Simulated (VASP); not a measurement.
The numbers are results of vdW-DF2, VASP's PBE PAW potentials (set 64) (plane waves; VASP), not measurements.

Input for VASP

File KPOINTS:
```
K-points
0
G
  9 9 5
```

### INCAR
```
! general
SYSTEM   = TiSe2
PREC     = Accurate
ENCUT    = 520
LREAL    = .False.
LASPH    = .True.

! electronic loop
EDIFF    = 1E-6
NELM     = 100
ALGO     = Normal
LMAXMIX  = 4

! smearing
ISMEAR   = 1
SIGMA    = 0.1

! functional
GGA      = ML
LUSE_VDW = .True.
AGGAC    = 0.0
ZAB_VDW  = -1.8867

! ions
IBRION   = 2
NSW      = 60
ISIF     = 3
EDIFFG   = -0.02

! output
LWAVE    = .False.
LCHARG   = .False.
```

### POSCAR
```
TiSe2
1
    1.8353245172    -3.1788753901     0.0000000000
    1.8353245172     3.1788753901    -0.0000000000
    0.0000000000     0.0000000000     6.3793331045
Ti Se
1 2
Direct
  0.0000000000   0.0000000000   0.0000000000
  0.3333330000   0.6666670000   0.2428985895
  0.6666670000   0.3333330000   0.7571014105
```

POTCAR, in this order: Ti_sv Se (PBE.64 set). Program: vasp_std.

The run wrote:

OSZICAR:
```
       N       E                     dE             d eps       ncg     rms          rms(c)
DAV:   1     0.204091273444E+03    0.20409E+03   -0.11433E+04  1600   0.143E+03
DAV:   2     0.617676301465E+01   -0.19791E+03   -0.19609E+03  1784   0.355E+02
DAV:   3    -0.140314624934E+02   -0.20208E+02   -0.19686E+02  2560   0.103E+02
DAV:   4    -0.145649698764E+02   -0.53351E+00   -0.53326E+00  1984   0.173E+01
DAV:   5    -0.145931730232E+02   -0.28203E-01   -0.28202E-01  2592   0.317E+00    0.118E+01
DAV:   6    -0.140955239351E+02    0.49765E+00   -0.72157E+01  2320   0.499E+01    0.188E+01
DAV:   7    -0.116415466311E+02    0.24540E+01   -0.73656E+01  2312   0.481E+01    0.598E+00
DAV:   8    -0.109831243243E+02    0.65842E+00   -0.34896E+00  2016   0.130E+01    0.170E+00
DAV:   9    -0.110317290324E+02   -0.48605E-01   -0.10436E+00  2360   0.602E+00    0.213E+00
DAV:  10    -0.109893942937E+02    0.42335E-01   -0.72374E-01  2256   0.529E+00    0.602E-01
DAV:  11    -0.109905168705E+02   -0.11226E-02   -0.17113E-01  2200   0.260E+00    0.580E-01
DAV:  12    -0.109850629206E+02    0.54539E-02   -0.40731E-02  2128   0.131E+00    0.411E-02
DAV:  13    -0.109851335245E+02   -0.70604E-04   -0.41170E-04  1616   0.189E-01    0.342E-02
DAV:  14    -0.109851125080E+02    0.21016E-04   -0.12524E-04  2456   0.709E-02    0.638E-03
DAV:  15    -0.109851134238E+02   -0.91576E-06   -0.45153E-06  1672   0.225E-02
   1 F= -.10985113E+02 E0= -.10985114E+02  d E =-.109851E+02
       N       E                     dE             d eps       ncg     rms          rms(c)
DAV:   1    -0.109878484349E+02   -0.27359E-02   -0.58533E-02  1600   0.283E+00    0.455E-01
DAV:   2    -0.109887926693E+02   -0.94423E-03   -0.67973E-02  2208   0.197E+00    0.423E-01
DAV:   3    -0.109852750250E+02    0.35176E-02   -0.34058E-02  2224   0.109E+00    0.121E-01
DAV:   4    -0.109850521968E+02    0.22283E-03   -0.18138E-03  1832   0.372E-01    0.243E-02
DAV:   5    -0.109850757572E+02   -0.23560E-04   -0.11636E-04  2328   0.714E-02    0.204E-02
DAV:   6    -0.109850864948E+02   -0.10738E-04   -0.17833E-05  2640   0.213E-02    0.150E-02
DAV:   7    -0.109850935709E+02   -0.70761E-05   -0.10832E-05  1880   0.201E-02    0.330E-03
DAV:   8    -0.109850941121E+02   -0.54122E-06   -0.42706E-06  2032   0.905E-03
   2 F= -.10985094E+02 E0= -.10985085E+02  d E =0.193117E-04
       N       E                     dE             d eps       ncg     rms          rms(c)
DAV:   1    -0.109861262350E+02   -0.10327E-02   -0.20558E-02  1600   0.168E+00    0.272E-01
DAV:   2    -0.109864514792E+02   -0.32524E-03   -0.24294E-02  2224   0.117E+00    0.244E-01
DAV:   3    -0.109852025839E+02    0.12489E-02   -0.12331E-02  2224   0.655E-01    0.682E-02
DAV:   4    -0.109851364107E+02    0.66173E-04   -0.57870E-04  1664   0.211E-01    0.137E-02
DAV:   5    -0.109851449096E+02   -0.84989E-05   -0.43124E-05  2280   0.418E-02    0.122E-02
DAV:   6    -0.109851489603E+02   -0.40507E-05   -0.65708E-06  2112   0.137E-02    0.855E-03
DAV:   7    -0.109851504032E+02   -0.14430E-05   -0.42828E-06  1936   0.118E-02    0.221E-03
DAV:   8    -0.109851504263E+02   -0.23038E-07   -0.12663E-06  1176   0.564E-03
   3 F= -.10985150E+02 E0= -.10985147E+02  d E =-.370025E-04
```

File OUTCAR:
```
------------------------ aborting loop because EDIFF is reached ----------------------------------------
  FORCE on cell =-STRESS in cart. coord.  units (eV):
  Direction    XX          YY          ZZ          XY          YZ          ZX
  --------------------------------------------------------------------------------------
  Total        0.0099370      0.0099370     -0.0067826      0.0000000      0.0000000      0.0000000
  in kB        0.2135928      0.2135928     -0.1457902      0.0000000      0.0000000      0.0000000
  external PRESSURE =       0.0937984 kB  Pullay stress =       0.0000000 kB
  volume of cell :       74.54
      direct lattice vectors                 reciprocal lattice vectors
     1.836202687 -3.180396426 -0.000000000     0.272301094 -0.157213106 -0.000000000
     1.836202687  3.180396426  0.000000000     0.272301094  0.157213106 -0.000000000
     0.000000000  0.000000000  6.381847314    -0.000000000 -0.000000000  0.156694441
  FREE ENERGIE OF THE ION-ELECTRON SYSTEM (eV)
  ---------------------------------------------------
  free  energy   TOTEN  =       -10.9851504263 eV

  energy  without entropy=      -10.9851396679  energy(sigma->0) =      -10.98514684

 reached required accuracy - stopping structural energy minimisation
```
(Selected blocks of OUTCAR.)

File CONTCAR:
```
TiSe2
   1.00000000000000
     1.8362026874901727   -3.1803964257721451   -0.0000000000000000
     1.8362026874901727    3.1803964257721451    0.0000000000000000
     0.0000000000000000    0.0000000000000000    6.3818473138038074
  Ti              Se
     1     2
Direct
     0.0000000000000000    0.0000000000000000    0.0000000000000000
     0.3333330000000032    0.6666669999999968    0.2429123929435217
     0.6666669999999968    0.3333330000000032    0.7570876070564783
```

OUTCAR:
```
 val. band max:        3.5446404624   @ k =   0.4444   0.0000   0.4000

 cond. band min:       3.5731229306   @ k =   0.0000   0.4444   0.2000


 Fermi energy:         3.5446754933

 k-point     1 :       0.0000    0.0000    0.0000
  band No.  band energies     occupation
      1     -54.5036      2.00000
      2     -30.6984      2.00000
      3     -30.6984      2.00000
      4     -30.6871      2.00000
      5      -9.9157      2.00000
      6      -8.8919      2.00000
      7      -1.0425      2.00000
      8       1.2517      2.00000
      9       1.2517      2.00000
     10       3.3795      2.04135
     11       3.7222     -0.03078
     12       3.7222     -0.03078
     13       3.8136     -0.00095
     14       3.8136     -0.00095
     15       4.1307     -0.00000
     16       6.3935      0.00000

 k-point     2 :       0.1111    0.0000    0.0000
  band No.  band energies     occupation
      1     -54.5032      2.00000
      2     -30.7045      2.00000
      3     -30.6998      2.00000
      4     -30.6858      2.00000
      5      -9.8114      2.00000
      6      -8.8569      2.00000
      7      -0.8899      2.00000
      8       1.0127      2.00000
      9       1.2822      2.00000
     10       2.6739      2.00000
     11       3.1491      2.00000
     12       3.3923      2.05313
     13       3.9319     -0.00000
     14       4.3053     -0.00000
     15       4.3686     -0.00000
     16       6.0681      0.00000

 k-point     3 :       0.2222    0.0000    0.0000
  band No.  band energies     occupation
      1     -54.5020      2.00000
      2     -30.7200      2.00000
      3     -30.7034      2.00000
      4     -30.6826      2.00000
      5      -9.5260      2.00000
      6      -8.7687      2.00000
      7      -0.4622      2.00000
      8       0.5469      2.00000
      9       1.2460      2.00000
     10       1.3384      2.00000
     11       2.6303      2.00000
     12       2.9901      2.00000
     13       3.8222     -0.00062
...
```

The compound is TiSe2 in the 1T layered structure. This run relaxes it. Symmetry was kept, so distortions that lower it aren't found. The start is the result of an earlier pass.
